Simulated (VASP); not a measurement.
Method: PBE GGA with D3 dispersion (Becke-Johnson damping), VASP's PBE PAW potentials (set 64) (plane waves; VASP).

Input for VASP

**KPOINTS**
```
Automatic mesh
0
Gamma
7 7 7
0 0 0
```

INCAR:
```
SYSTEM = ZnTe
PREC = Accurate; ENCUT = 520; LREAL = .FALSE.
LASPH = .TRUE.
EDIFF = 1E-6; NELM = 100; ALGO = Normal
LMAXMIX = 4
ISMEAR = 0; SIGMA = 0.05
GGA = PE; IVDW = 12
IBRION = 2; NSW = 60; ISIF = 3
EDIFFG = -0.01
LWAVE = .FALSE.; LCHARG = .FALSE.
```

POSCAR:
```
ZnTe
1.0
  0.0000000000   3.0500000000   3.0500000000
  3.0500000000   0.0000000000   3.0500000000
  3.0500000000   3.0500000000   0.0000000000
Zn Te
1 1
Cartesian
  0.0000000000   0.0000000000   0.0000000000
  1.5250000000   1.5250000000   1.5250000000
```

POTCAR, in this order: Zn Te (PBE.64 set). Program: vasp_std.

Unless said otherwise, spin-orbit coupling is left out, though it shifts the bands of the heavy elements here.

### Question
Predict the energy per atom (σ→0), dispersion energy, volume per atom, band gap (on the k-mesh).

### Answer

| Property | Value |
|---|---|
| energy per atom (σ→0) | -2932 meV/atom |
| dispersion energy | -67.2 kJ/mol |
| band gap (on the k-mesh) | 1.28 eV |
| volume per atom | 28.20 Å³/atom |

OSZICAR:
```
...
DAV:   1    -0.517459719717E+01   -0.25751E-02   -0.94324E-02   635   0.605E+00    0.606E-01
DAV:   2    -0.516846613067E+01    0.61311E-02   -0.25624E-02   620   0.419E+00    0.212E-01
DAV:   3    -0.516771312890E+01    0.75300E-03   -0.70617E-04   576   0.346E-01    0.106E-01
DAV:   4    -0.516749329037E+01    0.21984E-03   -0.21388E-04   600   0.131E-01    0.390E-02
DAV:   5    -0.516748342570E+01    0.98647E-05   -0.15451E-05   643   0.439E-02    0.273E-02
DAV:   6    -0.516747886090E+01    0.45648E-05   -0.72594E-06   555   0.358E-02    0.415E-03
DAV:   7    -0.516747865343E+01    0.20747E-06   -0.74826E-07   270   0.180E-02
   2 F= -.58643355E+01 E0= -.58643355E+01  d E =-.257224E-03
```

The compound is ZnTe in the zinc blende structure. This run relaxes it. Symmetry was kept, so distortions that lower it aren't found.
